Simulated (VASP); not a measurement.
# AlRh (Pm-3m) in VASP: single point with PBEsol

Aim: the single point of AlRh with PBEsol.

Everything below comes from runs of VASP 6.6.1. Logs are shortened: lines on timing, memory, paths and dates and some standing lists are left out, and cuts for length are marked.

## (1) The cell of the first run

The structure is cubic, space group Pm-3m (No. 221). Conventional cell: a = 2.972 Å, b = 2.972 Å, c = 2.972 Å, α = 90.00°, β = 90.00°, γ = 90.00°. Within 3.4 Å of Rh (site symmetry m-3m) lie 8 Al at 2.57 Å and 6 Rh at 2.97 Å. Within 3.4 Å of Al (site symmetry m-3m) lie 8 Rh at 2.57 Å and 6 Al at 2.97 Å.

## (2) Single point, PBEsol

POSCAR

```
AlRh
1.0
    2.9715524414      0.0000000000      0.0000000000
    0.0000000000      2.9715524414      0.0000000000
    0.0000000000      0.0000000000      2.9715524414
Rh Al
1 1
Direct
    0.0000000000      0.0000000000      0.0000000000
    0.5000000000      0.5000000000      0.5000000000
```

INCAR.step1

```
SYSTEM = AlRh
ALGO = Normal
EDIFF = 1E-6
ENCUT = 400
GGA = PS
GGA_COMPAT = .FALSE.
ISIF = 2
ISMEAR = 0
LASPH = .TRUE.
LCHARG = .TRUE.
LMAXMIX = 4
LORBIT = 11
LREAL = .FALSE.
LWAVE = .FALSE.
NBANDS = 16
NEDOS = 2001
NELM = 120
PREC = Accurate
SIGMA = 0.1
```

KPOINTS.step1

```
k-points
0
G
  14 14 14
  0 0 0
```

INCAR.step2

```
SYSTEM = AlRh
ALGO = Normal
EDIFF = 1E-6
ENCUT = 400
GGA = PS
GGA_COMPAT = .FALSE.
ICHARG = 11
ISIF = 2
ISMEAR = -5
LASPH = .TRUE.
LCHARG = .FALSE.
LMAXMIX = 4
LORBIT = 11
LREAL = .FALSE.
LWAVE = .FALSE.
NEDOS = 2001
NELM = 120
PREC = Accurate
SIGMA = 0.1
```

KPOINTS.step2

```
k-points
0
G
  21 21 21
  0 0 0
```

Potentials or basis: VASP PAW PBE potentials, release 64 (Rh_pv, Al).

Started as:

```sh
$ cat potpaw_PBE.64/Rh_pv/POTCAR potpaw_PBE.64/Al/POTCAR > POTCAR
$ cp INCAR.step1 INCAR
$ cp KPOINTS.step1 KPOINTS
$ mpirun -np 1 vasp_std > vasp.out
$ cp INCAR.step2 INCAR
$ cp KPOINTS.step2 KPOINTS
$ mpirun -np 1 vasp_std > vasp.out
```

OUTCAR:

```text
SYSTEM = AlRh
   EDIFF = 1E-6
   ENCUT = 400
   GGA = PS
   ICHARG = 11
   ISIF = 2
   ISMEAR = -5
   LASPH = .TRUE.
   LORBIT = 11
   LREAL = .FALSE.
   NELM = 120
   PREC = Accurate

 ion  position               nearest neighbor table
   1  0.000  0.000  0.000-   2 2.57   2 2.57   2 2.57   2 2.57   2 2.57   2 2.57   2 2.57   2 2.57

   2  0.500  0.500  0.500-   1 2.57   1 2.57   1 2.57   1 2.57   1 2.57   1 2.57   1 2.57   1 2.57

  LATTYP: Found a simple cubic cell.
 ALAT       =     2.9715524414

  Lattice vectors:

 A1 = (   2.9715524414,   0.0000000000,   0.0000000000)
 A2 = (   0.0000000000,   2.9715524414,   0.0000000000)
 A3 = (   0.0000000000,   0.0000000000,   2.9715524414)

Analysis of symmetry for initial positions (statically):
=====================================================================
 Subroutine PRICEL returns:
 Original cell was already a primitive cell.

 Routine SETGRP: Setting up the symmetry group for a
 simple cubic supercell.

 Subroutine GETGRP returns: Found 48 space group operations
 (whereof 48 operations were pure point group operations)
 out of a pool of 48 trial point group operations.

The static configuration has the point symmetry O_h .

Analysis of symmetry for dynamics (positions and initial velocities):
=====================================================================
 Subroutine PRICEL returns:
 Original cell was already a primitive cell.

 Routine SETGRP: Setting up the symmetry group for a
 simple cubic supercell.

 Subroutine GETGRP returns: Found 48 space group operations
 (whereof 48 operations were pure point group operations)
 out of a pool of 48 trial point group operations.

The dynamic configuration has the point symmetry O_h .

 Subroutine INISYM returns: Found 48 space group operations
 (whereof 48 operations are pure point group operations),
 and found     1 'primitive' translations

----------------------------------------------------------------------------------------

                                     Primitive cell

  volume of cell :      26.2392

  direct lattice vectors                    reciprocal lattice vectors
     2.971552441  0.000000000  0.000000000     0.336524433  0.000000000  0.000000000
     0.000000000  2.971552441  0.000000000     0.000000000  0.336524433  0.000000000
     0.000000000  0.000000000  2.971552441     0.000000000  0.000000000  0.336524433

  length of vectors
     2.971552441  2.971552441  2.971552441     0.336524433  0.336524433  0.336524433

  position of ions in fractional coordinates (direct lattice)
     0.000000000  0.000000000  0.000000000
     0.500000000  0.500000000  0.500000000

  ion indices of the primitive-cell ions
   primitive index   ion index
                 1           1
                 2           2

----------------------------------------------------------------------------------------

 KPOINTS: k-points

Automatic generation of k-mesh.
 Grid dimensions read from file:
 generate k-points for:   21   21   21

 Generating k-lattice:

  Cartesian coordinates                     Fractional coordinates (reciprocal lattice)
     0.016024973  0.000000000  0.000000000     0.047619048  0.000000000  0.000000000
     0.000000000  0.016024973  0.000000000     0.000000000  0.047619048  0.000000000
     0.000000000  0.000000000  0.016024973     0.000000000  0.000000000  0.047619048

  Length of vectors
     0.016024973  0.016024973  0.016024973

  Shift w.r.t. Gamma in fractional coordinates (k-lattice)
     0.000000000  0.000000000  0.000000000

 TETIRR: Found   4601 inequivalent tetrahedra from    55566

 Subroutine IBZKPT returns following result:
 ===========================================

 Found    286 irreducible k-points:

 Following reciprocal coordinates:
            Coordinates               Weight
  0.000000  0.000000  0.000000      1.000000
  0.047619  0.000000  0.000000      6.000000
  0.095238  0.000000  0.000000      6.000000
  0.142857  0.000000  0.000000      6.000000
  0.190476  0.000000  0.000000      6.000000
  0.238095  0.000000  0.000000      6.000000
[... 16 lines left out ...]
  0.142857  0.095238  0.000000     24.000000
  0.190476  0.095238  0.000000     24.000000
 [... further k-points ...]
   k-points           NKPTS =    286   k-points in BZ     NKDIM =    286   number of bands    NBANDS=     13
   number of dos      NEDOS =   2001   number of ions     NIONS =      2
   total plane-waves  NPLWV =   8000
   dimension x,y,z NGX =    20 NGY =   20 NGZ =   20
   dimension x,y,z NGXF=    40 NGYF=   40 NGZF=   40
   ions per type =               1   1
   NGX,Y,Z   is equivalent  to a cutoff of  11.19, 11.19, 11.19 a.u.
   NGXF,Y,Z  is equivalent  to a cutoff of  22.38, 22.38, 22.38 a.u.
 SYSTEM =  AlRh
   PREC   = accura    normal or accurate (medium, high low for compatibility)
   ISTART =      0    job   : 0-new  1-cont  2-samecut
   ICHARG =     11    charge: 1-file 2-atom 10-const
   ISPIN  =      1    spin polarized calculation?
   LNONCOLLINEAR =      F non collinear calculations
   LSORBIT =      F    spin-orbit coupling
   LASPH  =      T    aspherical Exc in radial PAW
   ENCUT  =  400.0 eV  29.40 Ry    5.42 a.u.   4.85  4.85  4.85*2*pi/ulx,y,z
   NELM   =    120;   NELMIN=  2; NELMDL=  0     # of ELM steps
   EDIFF  = 0.1E-05   stopping-criterion for ELM
   LREAL  =      F    real-space projection
   EDIFFG = 0.1E-04   stopping-criterion for IOM
   NSW    =      0    number of steps for IOM
   IBRION =     -1    ionic relax: 0-MD 1-quasi-New 2-CG
   NFREE  =      0    steps in history (QN), initial steepest desc. (CG)
   ISIF   =      2    stress and relaxation
   ISYM   =      2    0-nonsym 1-usesym 2-fastsym
   POTIM  = 0.5000    time-step for ionic-motion
   TEBEG  =    0.0;   TEEND  =   0.0 temperature during run
   PSTRESS=    0.0 pullay stress
   NELECT =      18.0000    total number of electrons
   NUPDOWN=      -1.0000    fix difference up-down
   EMIN   =  10.00;   EMAX   =-10.00  energy-range for DOS
   EFERMI =   0.00;   METHOD = LEGACY
   ISMEAR =    -5;   SIGMA  =   0.10  broadening in eV -4-tet -1-fermi 0-gaus
   EFERMI_NEDOS =   21; number of points for ismear=-14 and -15
   IALGO  =     38    algorithm
   IMIX   =      4    mixing-type and parameters
     AMIX     =   0.40;   BMIX     =  1.00
     AMIX_MAG =   1.60;   BMIX_MAG =  1.00
  volume/ion in A,a.u.               =      13.12        88.54
  Fermi-wavevector in a.u.,A,eV,Ry     =   1.443828  2.728440 28.363258  2.084641
  Thomas-Fermi vector in A             =   2.562192
   LORBIT       =     11    0 simple, 1 ext, 2 COOP (PROOUT), +10 PAW based schemes
   GGA     = PS    functional components
   LHFCALC =     F    Hartree Fock is set to
   AEXX    =    0.0000 exact exchange contribution
   IVDW    =     0    specifies the selected vdW correction
   LEPSILON=     F    determine dielectric tensor
   LRPA    =     F    only Hartree local field effects (RPA)
 non-spin polarized calculation
 Fermi weights with tetrahedron method with Bloechl corrections
  energy-cutoff  :      400.00
  volume of cell :       26.24
 maximum number of plane-waves:       488
 NGX is ok and might be reduce to    20

 number of electron      17.9999993 magnetization

 Free energy of the ion-electron system (eV)
  ---------------------------------------------------
  ext. energy  EPLUGINS =         0.00000000
  ---------------------------------------------------
  free energy    TOTEN  =       -14.40900139 eV

  energy without entropy =      -14.40900139  energy(sigma->0) =      -14.40900139

 E-fermi :  11.6896     XC(G=0): -12.7974

 val. band max:       11.6565708996   @ k =   0.4286   0.3810   0.0000
 cond. band min:      11.6781287952   @ k =   0.4762   0.3333   0.0476
 fundamental gap:      0.0215578956
 Fermi energy:        11.6896431912

 k-point     1 :       0.0000    0.0000    0.0000
  band No.  band energies     occupation
      1     -35.0583      2.00000
      2     -35.0583      2.00000
      3     -35.0583      2.00000
      4       0.7366      2.00000
      5       6.6108      2.00000
      6       6.6108      2.00000
      7       9.9284      2.00000
      8       9.9284      2.00000
      9       9.9284      2.00000
     10      16.7049      0.00000
     11      16.7049      0.00000
     12      16.7049      0.00000
     13      21.2618      0.00000

 k-point     2 :       0.0476    0.0000    0.0000
  band No.  band energies     occupation
      1     -35.0617      2.00000
      2     -35.0580      2.00000
      3     -35.0580      2.00000
      4       0.7800      2.00000
      5       6.6246      2.00000
      6       6.6266      2.00000
      7       9.8833      2.00000
      8       9.8833      2.00000
      9       9.9329      2.00000
     10      16.4396      0.00000
     11      16.7851      0.00000
     12      16.7851      0.00000
     13      21.1841      0.00000

 k-point     3 :       0.0952    0.0000    0.0000
  band No.  band energies     occupation
      1     -35.0719      2.00000
      2     -35.0572      2.00000
      3     -35.0572      2.00000
      4       0.9096      2.00000
      5       6.6652      2.00000
      6       6.6697      2.00000
      7       9.7568      2.00000
      8       9.7568      2.00000
      9       9.9463      2.00000
     10      15.7913      0.00000
     11      17.0171      0.00000
     12      17.0171      0.00000
     13      20.9624      0.00000

 k-point     4 :       0.1429    0.0000    0.0000
  band No.  band energies     occupation
      1     -35.0875      2.00000
      2     -35.0562      2.00000
      3     -35.0562      2.00000
      4       1.1228      2.00000
      5       6.7261      2.00000
      6       6.7298      2.00000
      7       9.5704      2.00000
      8       9.5704      2.00000
      9       9.9672      2.00000
     10      14.9884      0.00000
     11      17.3795      0.00000
     12      17.3795      0.00000
     13      20.6272      0.00000

 k-point     5 :       0.1905    0.0000    0.0000
  band No.  band energies     occupation
      1     -35.1073      2.00000
      2     -35.0545      2.00000
      3     -35.0545      2.00000
      4       1.4156      2.00000
      5       6.7710      2.00000
      6       6.8145      2.00000
      7       9.3508      2.00000
      8       9.3508      2.00000
      9       9.9942      2.00000
     10      14.1753      0.00000
     11      17.8459      0.00000
     12      17.8459      0.00000
     13      20.2195      0.00000
[... 257 lines left out ...]
 k-point    22 :       0.0952    0.0952    0.0000
  band No.  band energies     occupation
      1     -35.0712      2.00000
      2     -35.0700      2.00000
      3     -35.0562      2.00000
      4       1.0804      2.00000
      5       6.7172      2.00000
      6       6.7357      2.00000
      7       9.5720      2.00000
      8       9.7354      2.00000
      9       9.8196      2.00000
     10      15.9275      0.00000
     11      16.2131      0.00000
     12      17.3244      0.00000
     13      21.1645      0.00000

 k-point    23 :       0.1429    0.0952    0.0000
  band No.  band energies     occupation
      1     -35.0863      2.00000
      2     -35.0693      2.00000
      3     -35.0549      2.00000
      4       1.2907      2.00000
      5       6.7728      2.00000
      6       6.8065      2.00000
      7       9.3749      2.00000
      8       9.5796      2.00000
      9       9.8157      2.00000
     10      15.2154      0.00000
     11      16.4249      0.00000
     12      17.6815      0.00000
     13      20.9765      0.00000

 k-point    24 :       0.1905    0.0952    0.0000
  band No.  band energies     occupation
      1     -35.1059      2.00000
      2     -35.0676      2.00000
      3     -35.0532      2.00000
      4       1.5794      2.00000
      5       6.8253      2.00000
      6       6.8886      2.00000
      7       9.1509      2.00000
      8       9.3677      2.00000
      9       9.8409      2.00000
     10      14.3953      0.00000
     11      16.8134      0.00000
     12      18.1418      0.00000
     13      20.6621      0.00000

 [... further k-points ...]

------------------------ aborting loop because EDIFF is reached ----------------------------------------

  FORCE on cell =-STRESS in cart. coord.  units (eV):
  Direction    XX          YY          ZZ          XY          YZ          ZX
  --------------------------------------------------------------------------------------
  -------------------------------------------------------------------------------------
  Total       -0.0136901     -0.0136901     -0.0136901      0.0000000     -0.0000000     -0.0000000
  in kB       -0.8359239     -0.8359239     -0.8359239      0.0000000     -0.0000000     -0.0000000
  external PRESSURE =      -0.8359239 kB  Pullay stress =       0.0000000 kB

 VOLUME and BASIS-vectors are now :
 -----------------------------------------------------------------------------
  energy-cutoff  :      400.00
  volume of cell :       26.24
      direct lattice vectors                 reciprocal lattice vectors
     2.971552441  0.000000000  0.000000000     0.336524433  0.000000000  0.000000000
     0.000000000  2.971552441  0.000000000     0.000000000  0.336524433  0.000000000
     0.000000000  0.000000000  2.971552441     0.000000000  0.000000000  0.336524433

 POSITION                                       TOTAL-FORCE (eV/Angst)
 -----------------------------------------------------------------------------------
      0.00000      0.00000      0.00000         0.000000      0.000000      0.000000
      1.48578      1.48578      1.48578         0.000000      0.000000      0.000000
 -----------------------------------------------------------------------------------
    total drift:                                0.000000      0.000000     -0.000000

  FREE ENERGIE OF THE ION-ELECTRON SYSTEM (eV)
  ---------------------------------------------------
  free  energy   TOTEN  =       -14.4090013852 eV

  energy  without entropy=      -14.4090013852  energy(sigma->0) =      -14.40900139

 total charge

# of ion       s       p       d       tot
------------------------------------------
    1        0.366   6.311   7.345  14.022
    2        0.382   0.403   0.000   0.786
--------------------------------------------------
tot          0.748   6.714   7.345  14.808
```

Wall time 48 s (1 thread of AMD EPYC 7R43 (Zen 3), shared host); peak memory 0.15 GiB.

What came out:

```yaml
Valence_electrons_inside_the_program's_atomic_spheres: Rh 14.02; Al 0.79
```

Levels at points of the mesh, in eV from the Fermi level:
| k point | band 7 | band 8 | band 9 | band 10 | band 11 | band 12 |
| --- | --- | --- | --- | --- | --- | --- |
| (0.00, 0.00, 0.00) | -1.76 | -1.76 | -1.76 | 5.02 | 5.02 | 5.02 |

Caveat: the PAW data sets were made with another functional, which shifts forces and pressure a little; tetrahedron occupations give inexact forces and stress in metals.
